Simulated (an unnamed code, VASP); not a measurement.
## Cross-check of CsPbCl3 between VASP and the unnamed code

Aim: how closely do two programs agree when they are given the same cell, functional and k mesh? The cell is generated by rule, not measured, and may not be a known phase. The cell is taken from a series of runs on this material, whose earlier steps may have relaxed, scaled, displaced or heated it; both programs get it as it stands.

Method: plane waves, with VASP 6.6.1 beside it; LDA, in the unnamed code.

## (1) Set-up

The structure is tetragonal, space group I4/mcm (No. 140). The conventional cell has a = 7.596 Å, b = 7.596 Å, c = 11.252 Å, α = 90.00°, β = 90.00°, γ = 90.00°. Nearest to Cs lie 8 Cl at 3.41 to 3.80 Å. Nearest to Pb lie 6 Cl at 2.79 to 2.81 Å. Nearest to Cl lie 2 Pb at 2.79 Å and 2 Cs at 3.41 Å. Cl has 2 Pb at 2.81 Å and 4 Cs at 3.80 Å nearest. Farther neighbours and most contacts between anions are not listed.

Structure file:

```
Cs Pb Cl
1.0
    -3.79779    3.79779    5.62620
     3.79779   -3.79779    5.62620
     3.79779    3.79779   -5.62620
Cs Pb Cl
2 2 6
Direct
  0.75000 0.25000 0.50000
  0.25000 0.75000 0.50000
  0.00000 0.00000 0.00000
  0.50000 0.50000 0.00000
  0.67864 0.17864 0.85728
  0.32136 0.82136 0.14272
  0.75000 0.75000 0.00000
  0.25000 0.25000 0.00000
  0.17864 0.32136 0.50000
  0.82136 0.67864 0.50000
```

## (2) VASP: relaxation of cell and atoms, LDA, pair 1

The relaxed volume is the usual yardstick between codes: in a stiff, nearly cubic crystal its relative difference is about their pressure difference at one cell divided by the bulk modulus.

Lines of VASP's logs that name or quote its potential files are left out.

The input, INCAR:

```
SYSTEM = CsPbCl3
PREC = Accurate
ENCUT = 500
EDIFF = 1E-07
NELM = 120
ISMEAR = 0
SIGMA = 0.01
LREAL = .FALSE.
ALGO = Normal
GGA = CA
NBANDS = 54
LORBIT = 11
LWAVE = .FALSE.
LCHARG = .FALSE.
ISIF = 3
IBRION = 2
NSW = 80
EDIFFG = -0.005
LASPH = .TRUE.
GGA_COMPAT = .FALSE.
NELMIN = 4
EFERMI = MIDGAP
KPAR = 2
```

The input, POSCAR:

```
CsPbCl3
1.0
   -3.7977900000      3.7977900000      5.6261950000
    3.7977900000     -3.7977900000      5.6261950000
    3.7977900000      3.7977900000     -5.6261950000
Cs Pb Cl
2 2 6
Direct
    0.7499999556      0.2499999556      0.5000000000
    0.2499999556      0.7499999556      0.5000000000
    0.0000000000      0.0000000000      0.0000000000
    0.5000000000      0.5000000000      0.0000000000
    0.6786406041      0.1786406041      0.8572812083
    0.3213593959      0.8213595275      0.1427189234
    0.7499999556      0.7499999556      0.0000000000
    0.2499999556      0.2499999556      0.0000000000
    0.1786406041      0.3213595275      0.5000001317
    0.8213595275      0.6786406041      0.5000001317
```

The input, KPOINTS:

```
Automatic mesh
0
Gamma
8 8 8
0 0 0
```

The projector-augmented-wave data sets are Cs_sv, Pb_d and Cl (LDA family, release 64).

Started as:

```console
$ mpirun -np 2 vasp_std
```

Numbers of over 12 decimals in the logs are rounded to 6 here.

Log:

```text
[banner, memory and clock lines left out]
running    2 mpi-ranks, on    1 nodes
 distrk:  each k-point on    1 cores,    2 groups
 distr:  one band on    1 cores,    1 groups

 POSCAR found type information on POSCAR CsPbCl
 POSCAR found :  3 types and      10 ions
 LDA part: xc-table for (Slater(with rela. corr.)+CA(PZ))
 , standard interpolation
 POSCAR, INCAR and KPOINTS ok, starting setup
 FFT: planning ... GRIDC
 FFT: planning ... GRID_SOFT
 FFT: planning ... GRID
 WAVECAR not read
 entering main loop
       N       E                     dE             d eps       ncg     rms          rms(c)
DAV:   1     0.862845698142E+03    0.86285E+03   -0.37470E+04  6380   0.145E+03
DAV:   2     0.893479227440E+02   -0.77350E+03   -0.74042E+03  7468   0.356E+02
DAV:   3    -0.349769643574E+02   -0.12432E+03   -0.12308E+03  8234   0.163E+02
DAV:   4    -0.404695100608E+02   -0.54925E+01   -0.54742E+01  8424   0.411E+01
DAV:   5    -0.406985482994E+02   -0.22904E+00   -0.22891E+00  8638   0.752E+00    0.776E+00
DAV:   6    -0.392047591562E+02    0.14938E+01   -0.28259E+00  8926   0.143E+01    0.507E+00
DAV:   7    -0.391054800387E+02    0.99279E-01   -0.11500E+00 10094   0.500E+00    0.242E+00
DAV:   8    -0.391005826567E+02    0.48974E-02   -0.19169E-01  9912   0.251E+00    0.428E-01
DAV:   9    -0.390934311405E+02    0.71515E-02   -0.30021E-02 10430   0.118E+00    0.139E-01
DAV:  10    -0.390937905306E+02   -0.35939E-03   -0.28905E-03  7626   0.222E-01    0.599E-02
DAV:  11    -0.390938581922E+02   -0.67662E-04   -0.22139E-04  9950   0.920E-02    0.180E-02
DAV:  12    -0.390938595308E+02   -0.13387E-05   -0.93310E-06  9912   0.200E-02    0.675E-03
DAV:  13    -0.390938599554E+02   -0.42453E-06   -0.27338E-06  9810   0.104E-02    0.240E-03
DAV:  14    -0.390938599741E+02   -0.18706E-07   -0.26748E-07  6678   0.233E-03
   1 F= -.39093860E+02 E0= -.39093860E+02  d E =-.390939E+02
 curvature:   0.00 expect dE= 0.000E+00 dE for cont linesearch  0.000E+00
 trial: gam= 0.00000 g(F)=  0.354E-06 g(S)=  0.269E-04 ort = 0.000E+00 (trialstep = 0.100E+01)
 search vector abs. value=  0.272E-04
 bond charge predicted
       N       E                     dE             d eps       ncg     rms          rms(c)
DAV:   1    -0.390940721022E+02   -0.21215E-03   -0.60027E-03  8822   0.547E-01    0.789E-02
DAV:   2    -0.390939119698E+02    0.16013E-03   -0.37394E-04  8914   0.135E-01    0.280E-02
DAV:   3    -0.390938809143E+02    0.31056E-04   -0.10016E-04  8962   0.718E-02    0.124E-02
DAV:   4    -0.390938792465E+02    0.16678E-05   -0.65903E-06 10168   0.136E-02    0.543E-03
DAV:   5    -0.390938788740E+02    0.37254E-06   -0.84502E-07  8372   0.548E-03    0.175E-03
DAV:   6    -0.390938788577E+02    0.16242E-07   -0.10781E-07  5584   0.204E-03
   2 F= -.39093879E+02 E0= -.39093879E+02  d E =-.188837E-04
 trial-energy change:   -0.000019  1 .order   -0.000017   -0.000027   -0.000007
 step:   1.1872(harm=  1.3163)  dis= 0.00005  next Energy=   -39.093879 (dE=-0.195E-04)
 reached required accuracy - stopping structural energy minimisation
```

Parts of OUTCAR (step 2):

```text
ion  position               nearest neighbor table
   1  0.750  0.250  0.500-
   2  0.250  0.750  0.500-
   3  0.000  0.000  0.000-  10 2.79   6 2.79   5 2.79   9 2.79   8 2.81   7 2.81
   4  0.500  0.500  0.000-   9 2.79   5 2.79   6 2.79  10 2.79   7 2.81   8 2.81
   5  0.679  0.179  0.857-   3 2.79   4 2.79
   6  0.321  0.821  0.143-   3 2.79   4 2.79
   7  0.750  0.750  0.000-   4 2.81   3 2.81
   8  0.250  0.250  0.000-   3 2.81   4 2.81
   9  0.179  0.321  0.500-   4 2.79   3 2.79
  10  0.821  0.679  0.500-   3 2.79   4 2.79

  LATTYP: Found a body centered tetragonal cell.
 ALAT       =     7.5955800000
 C/A-ratio  =     1.4814392054

 Subroutine GETGRP returns: Found 16 space group operations
 (whereof  8 operations were pure point group operations)

The static configuration has the point symmetry C_4h.
 The point group associated with its full space group is D_4h.

 Found     59 irreducible k-points:

   k-points           NKPTS =     59   k-points in BZ     NKDIM =     59   number of bands    NBANDS=     54

   dimension x,y,z NGX =    60 NGY =   60 NGZ =   60
   dimension x,y,z NGXF=   120 NGYF=  120 NGZF=  120

   ENCUT  =  500.0 eV  36.75 Ry    6.06 a.u.  14.18 14.18 14.18*2*pi/ulx,y,z

   NELECT =      88.0000    total number of electrons

 k-points in reciprocal lattice and weights: Automatic mesh
   0.00000000  0.00000000  0.00000000       0.002
   0.12500000 -0.00000000  0.00000000       0.016
   0.25000000 -0.00000000  0.00000000       0.016
   0.37500000 -0.00000000  0.00000000       0.016
   0.50000000 -0.00000000  0.00000000       0.008
   0.12500000  0.12500000  0.00000000       0.016
   0.25000000  0.12500000  0.00000000       0.031
   0.37500000  0.12500000  0.00000000       0.031
   0.50000000  0.12500000  0.00000000       0.031
[...]
-0.37500000 -0.37500000  0.37500000       0.004
   0.50000000  0.50000000  0.50000000       0.002

 average (electrostatic) potential at core
       1 -47.3153       2 -47.3153       3 -95.0140       4 -95.0140       5 -97.0482
       6 -97.0482       7 -97.1126       8 -97.1126       9 -97.0482      10 -97.0482

 E-fermi :   2.8121

 k-point     1 :       0.0000    0.0000    0.0000
  band No.  band energies     occupation
    ...
     40      -0.4240      2.00000
     41      -0.3811      2.00000
     42      -0.3304      2.00000
     43      -0.3304      2.00000
     44       1.9003      2.00000
     45       3.7239      0.00000
     46       4.1016      0.00000
     47       4.1016      0.00000
     48       5.4072      0.00000
     49       6.0663      0.00000
    ...

 k-point     2 :       0.1250   -0.0000    0.0000
  band No.  band energies     occupation
    ...
     40      -0.4317      2.00000
     41      -0.3543      2.00000
     42      -0.3419      2.00000
     43      -0.2213      2.00000
     44       1.6735      2.00000
     45       3.9207      0.00000
     46       4.2171      0.00000
     47       4.2810      0.00000
     48       5.5314      0.00000
     49       6.1353      0.00000
    ...

 k-point     3 :       0.2500   -0.0000    0.0000
  band No.  band energies     occupation
    ...
     40      -0.4559      2.00000
     41      -0.3937      2.00000
     42      -0.3690      2.00000
     43      -0.0927      2.00000
     44       1.1796      2.00000
     45       4.3882      0.00000
     46       4.5531      0.00000
     47       4.7250      0.00000
     48       5.8406      0.00000
     49       6.3385      0.00000
    ...

  Total       -0.0007590     -0.0007590      0.0184847      0.0000000      0.0000000      0.0000000
  in kB       -0.0037445     -0.0037445      0.0911951      0.0000000      0.0000000      0.0000000
  external PRESSURE =       0.0279020 kB  Pullay stress =       0.0000000 kB

  energy-cutoff  :      500.00
  volume of cell :      324.75
      direct lattice vectors                 reciprocal lattice vectors
    -3.798071662  3.798071662  5.628132667     0.000000000  0.131645752  0.088839413
     3.798071662 -3.798071662  5.628132667     0.131645752  0.000000000  0.088839413
     3.798071662  3.798071662 -5.628132667     0.131645752  0.131645752  0.000000000

 POSITION                                       TOTAL-FORCE (eV/Angst)
 -----------------------------------------------------------------------------------
      0.00000      3.79807      2.81407         0.000000      0.000000     -0.000000
      3.79807      0.00000      2.81407         0.000000      0.000000      0.000000
      3.79807     -3.79807      5.62813         0.000000      0.000000      0.000000
      0.00000      0.00000      5.62813         0.000000      0.000000      0.000000
      1.35703      5.15510     -0.00000         0.000779      0.000779      0.000000
      2.44105     -1.35703      5.62813        -0.000779     -0.000779     -0.000000
      0.00000      0.00000      8.44220         0.000000      0.000000      0.000000
      0.00000      0.00000      2.81407         0.000000      0.000000     -0.000000
      2.44105      1.35703     -0.00000        -0.000779      0.000779      0.000000
      1.35703      2.44105      5.62813         0.000779     -0.000779     -0.000000
 -----------------------------------------------------------------------------------
    total drift:                               -0.001655     -0.000923     -0.000937

  FREE ENERGIE OF THE ION-ELECTRON SYSTEM (eV)
  ---------------------------------------------------
  free  energy   TOTEN  =       -39.0938788577 eV

  energy  without entropy=      -39.0938788577  energy(sigma->0) =      -39.09387886

 reached required accuracy - stopping structural energy minimisation

 total charge
# of ion       s       p       d       tot
------------------------------------------
    1        1.828   4.687   0.028   6.543
    2        1.828   4.687   0.028   6.543
    3        1.515   0.464   9.857  11.835
    4        1.515   0.464   9.857  11.835
    5        1.598   3.507   0.000   5.104
    6        1.598   3.507   0.000   5.104
    7        1.596   3.497   0.000   5.094
    8        1.596   3.497   0.000   5.094
    9        1.598   3.507   0.000   5.104
   10        1.598   3.507   0.000   5.104
--------------------------------------------------
tot         16.269  31.322  19.769  67.360

[... 3 further parts left out ...]
```

CONTCAR:

```
CsPbCl3
   1.00000000000000
    -3.7980716624509938    3.7980716624509938    5.6281326668776188
     3.7980716624509938   -3.7980716624509938    5.6281326668776188
     3.7980716624509938    3.7980716624509938   -5.6281326668776188
  Cs              Pb              Cl
     2     2     6
Direct
     0.7499999556000034    0.2499999556000034    0.5000000000000000
     0.2499999556000034    0.7499999556000034    0.5000000000000000
     0.0000000000000000    1.0000000000000000    0.0000000000000000
     0.5000000000000000    0.5000000000000000    0.0000000000000000
     0.6786466889223823    0.1786466889223823    0.8572933779447593
     0.3213533110776177    0.8213534426776214    0.1427067537552391
     0.7499999556000034    0.7499999556000034    0.0000000000000000
     0.2499999556000034    0.2499999556000034    0.0000000000000000
     0.1786466889223823    0.3213534426776214    0.5000001316999985
     0.8213534426776214    0.6786466889223823    0.5000001316999985
```

[end of part 1 of 2]

[Lines on the potential files, build, host, timing and source positions are cut from VASP's logs without a mark.]

[Logs are printed without paths, hosts, clocks, repeated set-up lines and the standing remarks that a program may print on its own settings, such as how far it seeks lower states.]

[Hosts, paths, dates, database ids (printed as entryN), source tags and the programs' standing remarks are cut or masked in the printed files.]

[VASP runs that did not converge can be left out without a line of their own.]
